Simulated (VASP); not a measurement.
# ZnHgSeS with vdW-DF-cx: from relaxation to properties, part 3 of 4

Wanted: the relaxed cell of ZnHgSeS and its properties. The cell is invented: it takes the structure of a Materials Project entry for Zn2SeS (space group 160 there), with some of its atoms replaced by other elements, volume scaled by an estimate. It may not be a known or stable phase. The atoms of the start are displaced at random from the sites of a R3m cell.

VASP 6.6.1; vdW-DF-cx; plane waves and PAW (Hg, Se, Zn, S); invented cell.

So far, gap on the k-mesh (eV): step 2 (rough relaxation of the start cell) 0.163; step 3 (full relaxation (vdW-DF-cx)) 0.163.

## (4) Single point with fields (vdW-DF-cx)

A single point on the relaxed cell gives a clean self-consistent state, with density, ELF and potential written out.

INCAR reads:

```
SYSTEM = ZnHgSeS
PREC = Accurate
ENCUT = 400
EDIFF = 1E-06
NELM = 100
ISMEAR = 0
SIGMA = 0.05
LREAL = .FALSE.
ALGO = Normal
GGA = CX
AGGAC = 0
LUSE_VDW = .TRUE.
LASPH = .TRUE.
NBANDS = 24
LORBIT = 11
LWAVE = .FALSE.
LCHARG = .TRUE.
ISIF = 2
LELF = .TRUE.
LVHAR = .TRUE.
```

POSCAR reads:

```
ZnHgSeS
1.0
    2.0434573189      1.1807869597      6.6871263652
   -2.0418508454      1.1801222184      6.6868634725
    0.0002267710     -2.3585621991      6.6865304708
Hg Se Zn S
1 1 1 1
Direct
    0.5014777237      0.4974314565      0.4977908794
    0.6330055395      0.6327157701      0.6259905745
    0.0045262934      0.0042134300      0.9975598819
    0.1200294435      0.1166873434      0.1155536642
```

KPOINTS reads:

```
Automatic mesh
0
Gamma
7 7 7
0 0 0
```

PAW data sets: Hg, Se, Zn and S (PBE family, release 64).

On the command line:

```console
> mpirun -np 2 vasp_std
```

The log of the run:

```text
[banner, memory and clock lines left out]
running    2 mpi-ranks, on    1 nodes
 distrk:  each k-point on    2 cores,    1 groups
 distr:  one band on    1 cores,    2 groups

 POSCAR found type information on POSCAR HgSeZnS
 POSCAR found :  4 types and       4 ions
 [... a notice as in an earlier step ...]

 [... a notice as in an earlier step ...]

 LDA part: xc-table for (Slater+PW92), standard interpolation
 POSCAR, INCAR and KPOINTS ok, starting setup
 FFT: planning ... GRIDC
 FFT: planning ... GRID_SOFT
 FFT: planning ... GRID
 WAVECAR not read
 entering main loop
       N       E                     dE             d eps       ncg     rms          rms(c)
DAV:   1     0.240079525413E+03    0.24008E+03   -0.14745E+04  8272   0.128E+03
DAV:   2     0.139773824954E+02   -0.22610E+03   -0.21788E+03  8968   0.318E+02
DAV:   3    -0.251155395974E+01   -0.16489E+02   -0.16390E+02 10256   0.924E+01
DAV:   4    -0.273868507367E+01   -0.22713E+00   -0.22701E+00  9632   0.114E+01
DAV:   5    -0.274191151811E+01   -0.32264E-02   -0.32261E-02 10432   0.127E+00    0.109E+01
DAV:   6    -0.201509677945E+01    0.72681E+00   -0.16361E+00 11192   0.258E+01    0.839E+00
DAV:   7    -0.202774786001E+01   -0.12651E-01   -0.93005E-01  9848   0.896E+00    0.345E+00
DAV:   8    -0.201826019088E+01    0.94877E-02   -0.12795E-01  9904   0.554E+00    0.596E-01
DAV:   9    -0.201811059473E+01    0.14960E-03   -0.12542E-02  9720   0.146E+00    0.238E-01
DAV:  10    -0.201817973462E+01   -0.69140E-04   -0.27230E-03 10528   0.593E-01    0.103E-01
DAV:  11    -0.201824541711E+01   -0.65682E-04   -0.61199E-04  9640   0.264E-01    0.550E-02
DAV:  12    -0.201827209335E+01   -0.26676E-04   -0.90637E-05 10464   0.124E-01    0.270E-02
DAV:  13    -0.201827402788E+01   -0.19345E-05   -0.54506E-05  9864   0.111E-01    0.125E-02
DAV:  14    -0.201827372742E+01    0.30046E-06   -0.69369E-06 10088   0.343E-02
   1 F= -.20182737E+01 E0= -.20182657E+01  d E =-.159552E-04
```

Wall time 4.4 min (2 MPI ranks of Intel Xeon Platinum 8559C (Emerald Rapids), shared host); peak memory 1.4 GiB; 8.8 min of CPU time.

Parts of OUTCAR (step 4):

```text
  LATTYP: Found a triclinic cell.
 ALAT       =     4.0856295120
 B/A-ratio  =     0.9999213622
 C/A-ratio  =     1.7354267321
 COS(alpha) =     0.0000385428
 COS(beta)  =     0.2880534925
 COS(gamma) =     0.4996786322

The static configuration has the point symmetry C_1 .

 Found    172 irreducible k-points:

   k-points           NKPTS =    172   k-points in BZ     NKDIM =    172   number of bands    NBANDS=     24

   ENCUT  =  400.0 eV  29.40 Ry    5.42 a.u.  11.56 11.56 11.56*2*pi/ulx,y,z

   NELECT =      36.0000    total number of electrons

 E-fermi :   1.7814

 k-point     1 :       0.0000    0.0000    0.0000
  band No.  band energies     occupation
    ...
     14       0.6776      2.00000
     15       0.6848      2.00000
     16       1.5510      2.00000
     17       1.6937      1.98695
     18       1.6960      1.98430
     19       1.8586      0.02907
     20       3.8529      0.00000
     21       7.4579      0.00000
     22       7.4644      0.00000
     23       7.4737      0.00000
    ...

 k-point     2 :       0.1429    0.0000   -0.0000
  band No.  band energies     occupation
    ...
     14      -0.2224      2.00000
     15       0.3030      2.00000
     16       0.5089      2.00000
     17       1.3839      2.00000
     18       1.4074      2.00000
     19       3.1384      0.00000
     20       4.6938      0.00000
     21       6.9568      0.00000
     22       7.5789      0.00000
     23       7.9127      0.00000
    ...

Total vdW correction in eV:      6.5629448

  Total       -0.0333027     -0.0294625     -0.0353821      0.0004231      0.0031533     -0.0040399
  in kB       -0.5519023     -0.4882613     -0.5863613      0.0070121      0.0522566     -0.0669496
  external PRESSURE =      -0.5421750 kB  Pullay stress =       0.0000000 kB

  energy-cutoff  :      400.00
  volume of cell :       96.68
      direct lattice vectors                 reciprocal lattice vectors
     2.043457319  1.180786960  6.687126365     0.244753389  0.141235774  0.049810265
    -2.041850845  1.180122218  6.686863472    -0.244805778  0.141315511  0.049854994
     0.000226771 -2.358562199  6.686530471     0.000042769 -0.282570909  0.049882211

 POSITION                                       TOTAL-FORCE (eV/Angst)
 -----------------------------------------------------------------------------------
      0.00918      0.00510     10.00820        -0.000665      0.002031      0.009327
      0.00175      0.01769     12.64958         0.002170     -0.002756     -0.001771
      0.00087     -2.34249      6.72866         0.000285     -0.000725     -0.007379
      0.00704      0.00689      2.35558        -0.001790      0.001450     -0.000177
 -----------------------------------------------------------------------------------
    total drift:                                0.000038     -0.000062     -0.001343

  FREE ENERGIE OF THE ION-ELECTRON SYSTEM (eV)
  ---------------------------------------------------
  free  energy   TOTEN  =        -2.0182737274 eV

  energy  without entropy=       -2.0182577722  energy(sigma->0) =       -2.01826575

Total vdW correction in eV:      6.5628601

 total charge
# of ion       s       p       d       tot
------------------------------------------
    1        0.684   0.417   9.394  10.495
    2        1.446   2.370   0.029   3.845
    3        0.533   0.441   9.788  10.762
    4        1.336   2.340   0.000   3.676
--------------------------------------------------
tot          3.999   5.568  19.211  28.778

[... 2 parts as in an earlier step ...]

[... 7 further parts left out ...]
```

Numbers from this step:

| Property | Result |
| --- | --- |
| SCF cycles | 14 |
| irreducible k-points | 172 |
| free energy (TOTEN) | -2.018 eV |
| pressure | -0.05422 GPa |
| gap on the k-mesh | 0.1626 eV |
| least direct gap on the k-mesh | 0.1626 eV |

Valence electrons inside each PAW sphere by angular momentum. Sphere charges, by row:

| atom | s (e) | p (e) | d (e) | tot (e) |
| --- | --- | --- | --- | --- |
| Hg1 | 0.684 | 0.417 | 9.394 | 10.49 |
| Se2 | 1.446 | 2.37 | 0.029 | 3.845 |
| Zn3 | 0.533 | 0.441 | 9.788 | 10.76 |
| S4 | 1.336 | 2.34 | 0 | 3.676 |

Valence density in the ac plane at fractional y = 0.004, with atoms of Zn within 0.2 Å of it. It is the smooth field of the valence electrons, not physical close to the nuclei.

Ten steps, logarithmic in the rise over the least value, from '_' (0 e/Å³) to '@' (16 e/Å³), each cell a mean:
```
@@@@##--::::----::....____________..--##
##%%%%++::..::::::....______________..--
::++****--............________________..
__::--==--::..__________________________
____..::::::..__________________________
______..........________________________
________........________________________
__________........______________________
____________........____________________
..____________........____________......
::..____________..........________..::::
--::::..__________..........______..::--
------::..__________................::--
--====--::..__________................::
--========::..____________....::::::::::
::--========::..____________..::==++==--
----========--::..____________..--**##**
##==----======--::______________::**%%@@
@@%%==::----==--::..____________..--##@@
```
Columns run along a (7.1 Å), rows up along c (7.1 Å). Atoms in or near the plane, at fractional coordinates: Zn at (0.00, 0.00).

ELF in the ac plane at fractional y = 0.004, with atoms of Zn within 0.2 Å of it. It is the smooth field of the valence electrons, not physical close to the nuclei.

Values, 10 rows by 16 columns, each cell a mean:
```
0.05 0.02 0.13 0.32 0.61 0.74 0.76 0.66 0.34 0.11 0.04 0.02 0.03 0.09 0.17 0.15
0.17 0.14 0.13 0.19 0.20 0.30 0.42 0.47 0.35 0.17 0.09 0.06 0.04 0.02 0.05 0.12
0.07 0.14 0.19 0.21 0.21 0.19 0.13 0.11 0.12 0.10 0.09 0.09 0.09 0.05 0.02 0.02
0.02 0.03 0.11 0.25 0.38 0.43 0.37 0.20 0.06 0.02 0.03 0.07 0.10 0.10 0.07 0.03
0.10 0.04 0.03 0.09 0.29 0.51 0.61 0.56 0.36 0.13 0.03 0.05 0.16 0.28 0.30 0.22
0.59 0.36 0.15 0.06 0.08 0.24 0.47 0.61 0.63 0.47 0.23 0.09 0.15 0.42 0.64 0.69
0.82 0.80 0.66 0.36 0.12 0.07 0.14 0.33 0.51 0.55 0.43 0.23 0.15 0.26 0.58 0.78
0.82 0.78 0.78 0.81 0.58 0.24 0.08 0.06 0.15 0.29 0.35 0.25 0.20 0.19 0.26 0.56
0.41 0.75 0.78 0.74 0.82 0.72 0.37 0.11 0.04 0.05 0.11 0.18 0.19 0.15 0.09 0.15
0.05 0.22 0.56 0.80 0.80 0.83 0.75 0.43 0.12 0.03 0.02 0.05 0.13 0.18 0.10 0.01
```
Columns run along a (7.1 Å), rows up along c (7.1 Å). Atoms in or near the plane, at fractional coordinates: Zn at (0.00, 0.00).

Electrostatic potential energy in the ac plane at fractional y = 0.004, with atoms of Zn within 0.2 Å of it. With pseudopotentials it is smooth inside the atoms' cores, unlike the true potential.

Ten even steps from '_' (-42 eV) to '@' (5 eV), each cell a mean:
```
########%%%%####%%@@@@@@@@@@@@@@@@@@####
######**##@@@@%%%%@@@@@@@@@@@@@@@@@@@@##
##**##****%%@@@@@@@@@@@@@@@@@@@@@@@@@@@@
@@%%##****%%@@@@@@@@@@@@@@@@@@@@@@@@@@@@
@@@@%%%%##%%@@@@@@@@@@@@@@@@@@@@@@@@@@@@
@@@@@@@@%%%%@@@@@@@@@@@@@@@@@@@@@@@@@@@@
@@@@@@@@@@@@@@@@@@@@@@@@@@@@@@@@@@@@@@@@
@@@@@@@@@@@@@@@@@@@@@@@@@@@@@@@@@@@@@@@@
@@@@@@@@@@@@@@@@@@@@@@@@@@@@@@@@@@@@@@@@
@@@@@@@@@@@@@@@@@@@@@@@@@@@@@@@@@@@@@@@@
@@@@@@@@@@@@@@@@@@@@@@@@@@@@@@@@@@@@@@%%
##%%@@@@@@@@@@@@@@@@@@@@@@@@@@@@@@@@%%%%
==--**%%@@@@@@@@@@@@@@@@@@@@@@@@@@@@@@##
--__..==%%@@@@@@@@@@@@@@@@@@%%%%%%@@@@%%
**..____--%%@@@@@@@@@@@@@@@@%%######%%%%
%%++______--%%@@@@@@@@@@@@@@@@##****####
####==______++%%@@@@@@@@@@@@@@%%########
######++..__..##@@@@@@@@@@@@@@@@##**####
######%%##--::**%%@@@@@@@@@@@@@@@@######
```
Columns run along a (7.1 Å; values clipped at the 3rd and 97th percentile), rows up along c (7.1 Å). Atoms in or near the plane, at fractional coordinates: Zn at (0.00, 0.00).

In this run the pressure is -0.05 GPa, small enough to go on.

## (5) Bands along the symmetry lines (vdW-DF-cx)

Levels along the symmetry lines show where the bands peak and cross; KPOINTS_OPT computes them in the converged potential.

Changes to INCAR since step 4:

```diff
@@ -13,8 +13,6 @@
 LASPH = .TRUE.
-NBANDS = 24
+NBANDS = 32
 LORBIT = 11
 LWAVE = .FALSE.
-LCHARG = .TRUE.
-ISIF = 2
-LELF = .TRUE.
-LVHAR = .TRUE.
+LCHARG = .FALSE.
+KPAR = 2
```

POSCAR is that of step 4.

KPOINTS is that of step 4.

KPOINTS_OPT reads:

```
Line mode
16
Line-mode
Reciprocal
 -0.50000000   0.00000000   0.00000000 X
  0.00000000   0.00000000   0.00000000 GAMMA

  0.00000000   0.00000000   0.00000000 GAMMA
  0.50000000   0.50000000   0.50000000 Y

  0.00000000   0.50000000   0.50000000 L
  0.00000000   0.00000000   0.00000000 GAMMA

  0.00000000   0.00000000   0.00000000 GAMMA
  0.00000000   0.00000000  -0.50000000 Z

 -0.50000000   0.00000000  -0.50000000 N
  0.00000000   0.00000000   0.00000000 GAMMA

  0.00000000   0.00000000   0.00000000 GAMMA
  0.50000000   0.50000000   0.00000000 M

  0.00000000   0.50000000   0.00000000 R
  0.00000000   0.00000000   0.00000000 GAMMA
```

On the command line:

```console
> mpirun -np 2 vasp_std
```

The log of the run:

```text
[... set-up lines as in an earlier step ...]
 entering main loop
       N       E                     dE             d eps       ncg     rms          rms(c)
DAV:   1     0.247310771765E+03    0.24731E+03   -0.13974E+04 11008   0.961E+02
DAV:   2     0.168772471963E+02   -0.23043E+03   -0.21528E+03 11352   0.264E+02
DAV:   3    -0.243373650025E+01   -0.19311E+02   -0.19086E+02 13408   0.793E+01
DAV:   4    -0.273908427123E+01   -0.30535E+00   -0.30508E+00 12784   0.107E+01
DAV:   5    -0.274194585352E+01   -0.28616E-02   -0.28615E-02 13352   0.964E-01    0.109E+01
DAV:   6    -0.202970985507E+01    0.71224E+00   -0.10207E+00 15720   0.194E+01    0.849E+00
DAV:   7    -0.202186006333E+01    0.78498E-02   -0.54596E-01 13208   0.666E+00    0.341E+00
DAV:   8    -0.201796802087E+01    0.38920E-02   -0.67239E-02 13360   0.406E+00    0.530E-01
DAV:   9    -0.201805253461E+01   -0.84514E-04   -0.72279E-03 13472   0.108E+00    0.225E-01
DAV:  10    -0.201815494577E+01   -0.10241E-03   -0.13176E-03 13336   0.284E-01    0.863E-02
DAV:  11    -0.201824586980E+01   -0.90924E-04   -0.28591E-04 13200   0.144E-01    0.535E-02
DAV:  12    -0.201826900305E+01   -0.23133E-04   -0.38080E-05 12832   0.482E-02    0.191E-02
DAV:  13    -0.201827327227E+01   -0.42692E-05   -0.90751E-06 13392   0.346E-02    0.956E-03
DAV:  14    -0.201827379241E+01   -0.52015E-06   -0.17300E-06 11080   0.118E-02
   1 F= -.20182738E+01 E0= -.20182658E+01  d E =-.160084E-04
 Start KPOINTS_OPT (optional k-point list driver)
k-point batch [1-112\112]
       N       E                     dE             ncg
DAV:   1     0.160863418857E+05   -0.35398E+05     7176
DAV:   2    -0.981750734838E+04   -0.25904E+05     7464
DAV:   3    -0.119789159910E+05   -0.21614E+04     8584
DAV:   4    -0.120128758410E+05   -0.33960E+02     8248
DAV:   5    -0.120131721408E+05   -0.29630E+00     8624
DAV:   6    -0.120131771572E+05   -0.50164E-02     8304
DAV:   7    -0.120131772633E+05   -0.10613E-03     8752
DAV:   8    -0.120131772655E+05   -0.21626E-05     6256
DAV:   9    -0.120131772657E+05   -0.25585E-06     5880
```

Run time: 8.7 min. Hardware: 2 MPI ranks; peak memory 2.2 GiB; 17 min of CPU time.

Parts of OUTCAR (step 5):

```text
   k-points           NKPTS =    172   k-points in BZ     NKDIM =    172   number of bands    NBANDS=     32

   NELECT =      36.0000    total number of electrons

 E-fermi :   1.7816

 k-point     1 :       0.0000    0.0000    0.0000
  band No.  band energies     occupation
    ...
     14       0.6778      2.00000
     15       0.6850      2.00000
     16       1.5511      2.00000
     17       1.6939      1.98690
     18       1.6962      1.98424
     19       1.8587      0.02918
     20       3.8529      0.00000
     21       7.4580      0.00000
     22       7.4644      0.00000
     23       7.4737      0.00000
    ...

Total vdW correction in eV:      6.5629027

  Total       -0.0421381     -0.0382939     -0.0438259      0.0004254      0.0031512     -0.0040364
  in kB       -0.6983243     -0.6346172     -0.7262949      0.0070491      0.0522218     -0.0668928
  external PRESSURE =      -0.6864121 kB  Pullay stress =       0.0000000 kB

 POSITION                                       TOTAL-FORCE (eV/Angst)
 -----------------------------------------------------------------------------------
      0.00918      0.00510     10.00820        -0.000664      0.002033      0.009295
      0.00175      0.01769     12.64958         0.002171     -0.002757     -0.001774
      0.00087     -2.34249      6.72866         0.000285     -0.000726     -0.007328
      0.00704      0.00689      2.35558        -0.001792      0.001450     -0.000193
 -----------------------------------------------------------------------------------
    total drift:                                0.000040     -0.000065     -0.001257

  FREE ENERGIE OF THE ION-ELECTRON SYSTEM (eV)
  ---------------------------------------------------
  free  energy   TOTEN  =        -2.0182737924 eV

  energy  without entropy=       -2.0182577840  energy(sigma->0) =       -2.01826579

Total vdW correction in eV:      6.5628489

[... 8 parts as in an earlier step ...]

[... 8 further parts left out ...]
```

Within 0.02 Å the cell has space group Cm; at a tight tolerance a small distortion makes it P1. Spin-orbit coupling is off here; with elements this heavy it splits and shifts levels by tenths of an eV or more.

Numbers from this step:

```yaml
bands: 32
fermi_energy: 1.782 eV
pressure: -0.06864 GPa
least_gap_on_mesh_and_path: 0.1625 eV
least_direct_gap_on_mesh_and_path: 0.1625 eV
```

Electronic bands along the path, in eV, zero at the valence-band top; v1 is the highest filled band, c1 the lowest empty one:

| point | v4 | v3 | v2 | v1 | c1 | c2 | c3 | c4 |
| --- | --- | --- | --- | --- | --- | --- | --- | --- |
| X | -2.55 | -2.34 | -1.75 | -1.45 | 3.26 | 3.44 | 4.87 | 5.42 |
| 0.47 of the way | -2.59 | -1.48 | -0.90 | -0.81 | 2.43 | 3.59 | 4.84 | 5.77 |
| Γ | -1.01 | -0.15 | 0.00 | 0.00 | 0.16 | 2.16 | 5.76 | 5.77 |
| 0.47 of the way | -0.92 | -0.91 | -0.13 | -0.13 | 1.22 | 2.17 | 5.43 | 5.90 |
| Y | -0.71 | -0.71 | -0.38 | -0.38 | 1.92 | 2.15 | 5.15 | 6.05 |
| jump to L | -2.27 | -2.26 | -0.94 | -0.84 | 1.75 | 3.15 | 3.36 | 6.40 |
| 0.53 of the way | -2.23 | -1.62 | -0.50 | -0.39 | 1.75 | 3.49 | 5.24 | 5.87 |
| Γ | -1.01 | -0.15 | 0.00 | 0.00 | 0.16 | 2.16 | 5.76 | 5.77 |
| 0.47 of the way | -2.29 | -1.40 | -0.71 | -0.66 | 2.19 | 3.54 | 4.92 | 5.73 |
| Z | -2.54 | -2.34 | -1.75 | -1.45 | 3.26 | 3.44 | 4.87 | 5.43 |
| jump to N | -2.27 | -2.26 | -0.94 | -0.84 | 1.75 | 3.14 | 3.36 | 6.40 |
| 0.47 of the way | -2.38 | -1.75 | -0.59 | -0.48 | 1.81 | 3.52 | 4.98 | 6.13 |
| Γ | -1.01 | -0.15 | 0.00 | 0.00 | 0.16 | 2.16 | 5.76 | 5.77 |
| 0.47 of the way | -2.24 | -1.62 | -0.50 | -0.39 | 1.76 | 3.49 | 5.24 | 5.87 |
| M | -2.27 | -2.26 | -0.94 | -0.84 | 1.75 | 3.15 | 3.36 | 6.40 |
| jump to R | -2.55 | -2.33 | -1.75 | -1.45 | 3.26 | 3.43 | 4.87 | 5.41 |
| 0.47 of the way | -2.58 | -1.48 | -0.90 | -0.81 | 2.43 | 3.59 | 4.84 | 5.76 |
| Γ | -1.01 | -0.15 | 0.00 | 0.00 | 0.16 | 2.16 | 5.76 | 5.77 |

Of the projections kept (Hg, Se, Zn, S), the largest for each band there; the rest of the weight can lie on other orbitals:

| point | v4 | v3 | v2 | v1 | c1 | c2 | c3 | c4 |
| --- | --- | --- | --- | --- | --- | --- | --- | --- |
| X | S 0.48 | Se 0.49 | Se 0.70 | S 0.65 | S 0.31 | Hg 0.32 | Hg 0.52 | Zn 0.42 |
| Γ | Se 0.50 | Se 0.38 | S 0.46 | S 0.45 | Hg 0.40 | Zn 0.45 | Zn 0.52 | Zn 0.55 |
| Y | Se 0.73 | Se 0.73 | S 0.67 | S 0.67 | Hg 0.48 | Zn 0.58 | Hg 0.36 | Zn 0.68 |
| L | Se 0.46 | S 0.41 | Se 0.44 | S 0.41 | Hg 0.48 | Hg 0.39 | Zn 0.45 | Hg 0.43 |
| Γ | Se 0.50 | Se 0.38 | S 0.46 | S 0.45 | Hg 0.40 | Zn 0.45 | Zn 0.52 | Zn 0.55 |
| Z | S 0.47 | Se 0.49 | Se 0.70 | S 0.65 | S 0.30 | Hg 0.32 | Hg 0.52 | Zn 0.43 |

The path finds the gap of the mesh within 0.02 eV, so the mesh comes close to both band edges.

[end of part 3 of 4]

[Lines on the potential files, build, host, timing and source positions are cut from VASP's logs without a mark.]

[Logs are printed without paths, hosts, clocks, repeated set-up lines and the standing remarks that a program may print on its own settings, such as how far it seeks lower states.]

[Hosts, paths, dates, database ids (printed as entryN), source tags and the programs' standing remarks are cut or masked in the printed files.]

[A measured line is paired with the nearest computed mode of its activity, which favours agreement.]

[In band tables of VASP the shares of atoms and orbitals are scaled to a sum of 1 inside the atoms' spheres.]
